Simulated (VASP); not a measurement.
# ScCuO2 (R-3m) in VASP: single point with r2SCAN

Aim: the single point of ScCuO2 with r2SCAN.

Program: VASP 6.6.1. These are calculated values, not measurements. Logs are shortened: lines on timing, memory, paths and dates and some standing lists are left out, and cuts for length are marked.

**1. The cell of the first run**

Symmetry: R-3m, No. 166, trigonal system. Conventional cell: a = 3.057 Å, b = 3.057 Å, c = 17.031 Å, α = 90.00°, β = 90.00°, γ = 120.00°. Within 2.4 Å of Cu (site symmetry -3m) lie 2 O at 1.79 Å. Sc (site symmetry -3m) has 6 O at 2.05 Å within 2.7 Å. O (site symmetry 3m) has 1 Cu at 1.79 Å and 3 Sc at 2.05 Å within 2.4 Å.

**2. Single point, r2SCAN (biaxial xy strain -4.9%)**

The input, POSCAR:

```
ScCuO2
1.0
    1.5286585571      0.8825714294      5.6768701751
   -1.5286585571      0.8825714294      5.6768701751
    0.0000000000     -1.7651428588      5.6768701751
Cu Sc O
1 1 2
Direct
    0.0000000000      0.0000000000      0.0000000000
    0.5000000000      0.5000000000      0.5000000000
    0.1051636017      0.1051636017      0.1051636017
    0.8948363983      0.8948363983      0.8948363983
```

The input, INCAR.step1:

```
ALGO     = Normal         # electronic algorithm
EDIFF    = 1E-4           # SCF threshold, eV
ENCUT    = 520            # plane-wave cutoff, eV
GGA      = PE             # functional
ISMEAR   = 0              # smearing method
LASPH    = T              # aspherical terms in the spheres
LCHARG   = F              # write CHGCAR
LREAL    = F              # projectors in reciprocal space
LWAVE    = T              # write WAVECAR
NBANDS   = 25             # bands
NELM     = 100            # most SCF steps
PREC     = Accurate       # precision mode
SIGMA    = 0.01           # smearing width, eV
```

The input, INCAR.step2:

```
ALGO     = Normal         # electronic algorithm
EDIFF    = 1E-6           # SCF threshold, eV
ENCUT    = 520            # plane-wave cutoff, eV
ISIF     = 2              # what is computed and relaxed
ISMEAR   = 0              # smearing method
ISTART   = 1            
LASPH    = T              # aspherical terms in the spheres
LCHARG   = F              # write CHGCAR
LMIXTAU  = T            
LREAL    = F              # projectors in reciprocal space
LWAVE    = F              # write WAVECAR
METAGGA  = R2SCAN         # meta-GGA
NBANDS   = 25             # bands
NELM     = 100            # most SCF steps
PREC     = Accurate       # precision mode
SIGMA    = 0.01           # smearing width, eV
```

The input, KPOINTS:

```
k-points
0
Gamma
  10 10 10
```

Potentials or basis: VASP PAW PBE potentials, release 64 (Cu, Sc_sv, O).

Run with:

```sh
$ cat potpaw_PBE.64/Cu/POTCAR potpaw_PBE.64/Sc_sv/POTCAR potpaw_PBE.64/O/POTCAR > POTCAR
$ cp INCAR.step1 INCAR
$ mpirun -np 1 vasp_std > vasp.out
$ cp INCAR.step2 INCAR
$ mpirun -np 1 vasp_std > vasp.out
```

OUTCAR:

```text
EDIFF = 1E-6
   ENCUT = 520
   ISIF = 2
   ISMEAR = 0
   ISTART = 1
   LASPH = T
   LREAL = F
   METAGGA = R2SCAN
   NELM = 100
   PREC = Accurate

 ion  position               nearest neighbor table
   1  0.000  0.000  0.000-   3 1.79   4 1.79
   2  0.500  0.500  0.500-   3 2.05   4 2.05   3 2.05   3 2.05   4 2.05   4 2.05
   3  0.105  0.105  0.105-   1 1.79   2 2.05   2 2.05   2 2.05
   4  0.895  0.895  0.895-   1 1.79   2 2.05   2 2.05   2 2.05

  LATTYP: Found a trigonal (rhomboedric) cell.
 ALAT       =     5.9449629349
 COS(alpha) =     0.8677630948

  Lattice vectors:

 A1 = (   1.5286585571,   0.8825714294,   5.6768701751)
 A2 = (  -1.5286585571,   0.8825714294,   5.6768701751)
 A3 = (   0.0000000000,  -1.7651428588,   5.6768701751)

Analysis of symmetry for initial positions (statically):
=====================================================================
 Subroutine PRICEL returns:
 Original cell was already a primitive cell.

 Routine SETGRP: Setting up the symmetry group for a
 trigonal (rhombohedral) supercell.

 Subroutine GETGRP returns: Found 12 space group operations
 (whereof 12 operations were pure point group operations)
 out of a pool of 12 trial point group operations.

The static configuration has the point symmetry D_3d.

Analysis of symmetry for dynamics (positions and initial velocities):
=====================================================================
 Subroutine PRICEL returns:
 Original cell was already a primitive cell.

 Routine SETGRP: Setting up the symmetry group for a
 trigonal (rhombohedral) supercell.

 Subroutine GETGRP returns: Found 12 space group operations
 (whereof 12 operations were pure point group operations)
 out of a pool of 12 trial point group operations.

The dynamic configuration has the point symmetry D_3d.

 Subroutine INISYM returns: Found 12 space group operations
 (whereof 12 operations are pure point group operations),
 and found     1 'primitive' translations

----------------------------------------------------------------------------------------

                                     Primitive cell

  volume of cell :      45.9537

  direct lattice vectors                    reciprocal lattice vectors
     1.528658557  0.882571429  5.676870175     0.327084160  0.188842128  0.058717801
    -1.528658557  0.882571429  5.676870175    -0.327084160  0.188842128  0.058717801
     0.000000000 -1.765142859  5.676870175     0.000000000 -0.377684256  0.058717801

  length of vectors
     5.944962935  5.944962935  5.944962935     0.382221372  0.382221372  0.382221372

  position of ions in fractional coordinates (direct lattice)
     0.000000000  0.000000000  0.000000000
     0.500000000  0.500000000  0.500000000
     0.105163602  0.105163602  0.105163602
     0.894836398  0.894836398  0.894836398

  ion indices of the primitive-cell ions
   primitive index   ion index
                 1           1
                 2           2
                 3           3
                 4           4

----------------------------------------------------------------------------------------

 KPOINTS: k-points

Automatic generation of k-mesh.
 Grid dimensions read from file:
 generate k-points for:   10   10   10

 Generating k-lattice:

  Cartesian coordinates                     Fractional coordinates (reciprocal lattice)
     0.032708416  0.018884213  0.005871780     0.100000000 -0.000000000  0.000000000
    -0.032708416  0.018884213  0.005871780    -0.000000000  0.100000000  0.000000000
     0.000000000 -0.037768426  0.005871780     0.000000000  0.000000000  0.100000000

  Length of vectors
     0.038222137  0.038222137  0.038222137

  Shift w.r.t. Gamma in fractional coordinates (k-lattice)
     0.000000000  0.000000000  0.000000000

 Subroutine IBZKPT returns following result:
 ===========================================

 Found    116 irreducible k-points:

 Following reciprocal coordinates:
            Coordinates               Weight
  0.000000  0.000000  0.000000      1.000000
  0.100000  0.000000  0.000000      6.000000
  0.200000  0.000000  0.000000      6.000000
  0.300000 -0.000000  0.000000      6.000000
  0.400000  0.000000  0.000000      6.000000
  0.500000 -0.000000  0.000000      3.000000
[... 16 lines left out ...]
  0.300000  0.300000  0.000000      6.000000
  0.400000  0.300000  0.000000     12.000000
 [... further k-points ...]
   k-points           NKPTS =    116   k-points in BZ     NKDIM =    116   number of bands    NBANDS=     25
   number of dos      NEDOS =    301   number of ions     NIONS =      4
   total plane-waves  NPLWV = 110592
   dimension x,y,z NGX =    48 NGY =   48 NGZ =   48
   dimension x,y,z NGXF=    96 NGYF=   96 NGZF=   96
   ions per type =               1   1   2
   NGX,Y,Z   is equivalent  to a cutoff of  13.42, 13.42, 13.42 a.u.
   NGXF,Y,Z  is equivalent  to a cutoff of  26.85, 26.85, 26.85 a.u.
 SYSTEM =  unknown system
   PREC   = accura    normal or accurate (medium, high low for compatibility)
   ISTART =      1    job   : 0-new  1-cont  2-samecut
   ICHARG =      0    charge: 1-file 2-atom 10-const
   ISPIN  =      1    spin polarized calculation?
   LNONCOLLINEAR =      F non collinear calculations
   LSORBIT =      F    spin-orbit coupling
   LASPH  =      T    aspherical Exc in radial PAW
   ENCUT  =  520.0 eV  38.22 Ry    6.18 a.u.  11.05 11.05 11.05*2*pi/ulx,y,z
   NELM   =    100;   NELMIN=  2; NELMDL=  0     # of ELM steps
   EDIFF  = 0.1E-05   stopping-criterion for ELM
   LREAL  =      F    real-space projection
[... 7 lines left out ...]
   TEBEG  =    0.0;   TEEND  =   0.0 temperature during run
   PSTRESS=    0.0 pullay stress
   NELECT =      34.0000    total number of electrons
   NUPDOWN=      -1.0000    fix difference up-down
   EMIN   =  10.00;   EMAX   =-10.00  energy-range for DOS
   EFERMI =   0.00;   METHOD = LEGACY
   ISMEAR =     0;   SIGMA  =   0.01  broadening in eV -4-tet -1-fermi 0-gaus
   EFERMI_NEDOS =   21; number of points for ismear=-14 and -15
   IALGO  =     38    algorithm
   IMIX   =      4    mixing-type and parameters
     AMIX     =   0.40;   BMIX     =  1.00
     AMIX_MAG =   1.60;   BMIX_MAG =  1.00
  volume/ion in A,a.u.               =      11.49        77.53
  Fermi-wavevector in a.u.,A,eV,Ry     =   1.480679  2.798078 29.829557  2.192411
  Thomas-Fermi vector in A             =   2.594683
   LORBIT       =      0    0 simple, 1 ext, 2 COOP (PROOUT), +10 PAW based schemes
   METAGGA = R2SCAN    functional components
   LHFCALC =     F    Hartree Fock is set to
   AEXX    =    0.0000 exact exchange contribution
   IVDW    =     0    specifies the selected vdW correction
   LEPSILON=     F    determine dielectric tensor
   LRPA    =     F    only Hartree local field effects (RPA)
 non-spin polarized calculation
 Gauss-broadening in eV      SIGMA  =   0.01
  energy-cutoff  :      520.00
  volume of cell :       45.95
 maximum number of plane-waves:      1254
 NGX is ok and might be reduce to    48
   NGX = 23   NGY = 23   NGZ = 23

 number of electron      33.9999999 magnetization

 Free energy of the ion-electron system (eV)
  ---------------------------------------------------
  ext. energy  EPLUGINS =         0.00000000
  ---------------------------------------------------
  free energy    TOTEN  =       -44.22155861 eV

  energy without entropy =      -44.22155861  energy(sigma->0) =      -44.22155861

 E-fermi :   4.7625     XC(G=0): -11.9729

 val. band max:        4.6131696189   @ k =   0.5000  -0.0000   0.0000
 cond. band min:       6.9553540031   @ k =   0.5000  -0.0000   0.0000
 fundamental gap:      2.3421843842
 Fermi energy:         4.7625119067

 k-point     1 :       0.0000    0.0000    0.0000
  band No.  band energies     occupation
      1     -45.8546      2.00000
      2     -23.8503      2.00000
      3     -23.2685      2.00000
      4     -23.2685      2.00000
      5     -15.7772      2.00000
      6     -14.2376      2.00000
[... 17 lines left out ...]
     24      12.5344      0.00000
     25      14.9790      0.00000

 k-point     2 :       0.1000    0.0000    0.0000
  band No.  band energies     occupation
      1     -45.8434      2.00000
      2     -23.8192      2.00000
      3     -23.3814      2.00000
      4     -23.2852      2.00000
      5     -15.6371      2.00000
      6     -14.3058      2.00000
[... 17 lines left out ...]
     24      13.3205      0.00000
     25      15.1745      0.00000

 k-point     3 :       0.2000    0.0000    0.0000
  band No.  band energies     occupation
      1     -45.8140      2.00000
      2     -23.7499      2.00000
      3     -23.6467      2.00000
      4     -23.3285      2.00000
      5     -15.2934      2.00000
      6     -14.4748      2.00000
[... 17 lines left out ...]
     24      14.4120      0.00000
     25      15.5877      0.00000

 k-point     4 :       0.3000   -0.0000    0.0000
  band No.  band energies     occupation
      1     -45.7774      2.00000
      2     -23.9934      2.00000
      3     -23.6152      2.00000
      4     -23.3815      2.00000
      5     -14.9909      2.00000
      6     -14.5817      2.00000
[... 17 lines left out ...]
     24      14.2588      0.00000
     25      15.4437      0.00000
[... 477 lines left out ...]
 k-point    22 :      -0.2000    0.2000    0.0000
  band No.  band energies     occupation
      1     -45.7604      2.00000
      2     -24.0238      2.00000
      3     -23.6158      2.00000
      4     -23.4800      2.00000
      5     -14.7778      2.00000
      6     -14.6896      2.00000
[... 17 lines left out ...]
     24      14.2662      0.00000
     25      15.4949      0.00000

 k-point    23 :       0.3000    0.3000    0.0000
  band No.  band energies     occupation
      1     -45.7774      2.00000
      2     -23.9916      2.00000
      3     -23.6159      2.00000
      4     -23.3815      2.00000
      5     -15.1186      2.00000
      6     -14.4442      2.00000
[... 17 lines left out ...]
     24      13.8370      0.00000
     25      15.0068      0.00000

 k-point    24 :       0.4000    0.3000    0.0000
  band No.  band energies     occupation
      1     -45.7568      2.00000
      2     -24.1109      2.00000
      3     -23.5702      2.00000
      4     -23.4518      2.00000
      5     -15.0827      2.00000
      6     -14.3650      2.00000
[... 17 lines left out ...]
     24      13.3820      0.00000
     25      15.1334      0.00000

 [... further k-points ...]
[... 5 lines left out ...]
  --------------------------------------------------------------------------------------
  -------------------------------------------------------------------------------------
  Total        5.6275284      5.6275284      4.6654394      0.0000000      0.0000000      0.0000000
  in kB      196.2039332    196.2039332    162.6606734      0.0000000      0.0000000      0.0000000
  external PRESSURE =     185.0228466 kB  Pullay stress =       0.0000000 kB

 VOLUME and BASIS-vectors are now :
 -----------------------------------------------------------------------------
  energy-cutoff  :      520.00
  volume of cell :       45.95
      direct lattice vectors                 reciprocal lattice vectors
     1.528658557  0.882571429  5.676870175     0.327084160  0.188842128  0.058717801
    -1.528658557  0.882571429  5.676870175    -0.327084160  0.188842128  0.058717801
     0.000000000 -1.765142859  5.676870175     0.000000000 -0.377684256  0.058717801

 POSITION                                       TOTAL-FORCE (eV/Angst)
 -----------------------------------------------------------------------------------
      0.00000      0.00000      0.00000         0.000000      0.000000      0.000000
      0.00000      0.00000      8.51531        -0.000000      0.000000      0.000000
      0.00000      0.00000      1.79100         0.000000     -0.000000     -0.007982
      0.00000      0.00000     15.23961         0.000000      0.000000      0.007982
 -----------------------------------------------------------------------------------
    total drift:                               -0.000000      0.000000      0.000000

  FREE ENERGIE OF THE ION-ELECTRON SYSTEM (eV)
  ---------------------------------------------------
  free  energy   TOTEN  =       -44.2215586110 eV

  energy  without entropy=      -44.2215586110  energy(sigma->0) =      -44.22155861
```

It took 13 min on 1 thread of Intel Xeon 6975P-C (Granite Rapids), shared host; peak memory 0.44 GiB.

What came out:

* Free energy: -44.2216 eV
* Pressure: 18.5 GPa
* Largest force: 0.008 eV/Å
* Band gap on the k mesh: 2.34 eV

Forces on the atoms (eV/Å):
```
Cu   0.000  0.000  0.000
Sc   0.000  0.000  0.000
O    0.000  0.000 -0.008
O    0.000  0.000  0.008
```

Stress tensor (GPa, compression positive):
```
19.62  0.00  0.00
 0.00 19.62  0.00
 0.00  0.00 16.27
```

Levels at points of the mesh, in eV from the valence-band top:
| k point | band 13 | band 14 | band 15 | band 16 | band 17 | band 18 | band 19 | band 20 | band 21 | band 22 |
| --- | --- | --- | --- | --- | --- | --- | --- | --- | --- | --- |
| (0.00, 0.00, 0.00) | -2.54 | -1.65 | -1.65 | -1.20 | -1.20 | 2.79 | 3.97 | 3.97 | 5.05 | 7.32 |
| (0.50, 0.00, 0.00) | -2.24 | -1.09 | -0.91 | -0.74 | 0.00 | 2.34 | 4.28 | 5.47 | 5.48 | 6.98 |
| (0.50, 0.50, 0.00) | -2.28 | -1.34 | -1.09 | -1.07 | -0.18 | 3.29 | 3.70 | 5.10 | 5.48 | 6.47 |
| (0.50, 0.50, 0.50) | -3.24 | -1.65 | -1.65 | -0.51 | -0.51 | 3.93 | 3.93 | 4.48 | 4.58 | 6.76 |

Caveat: the cell differs from its parent crystal (biaxial xy strain -4.9%); the cell stands under pressure; the PAW data sets were made with another functional, which shifts forces and pressure a little.
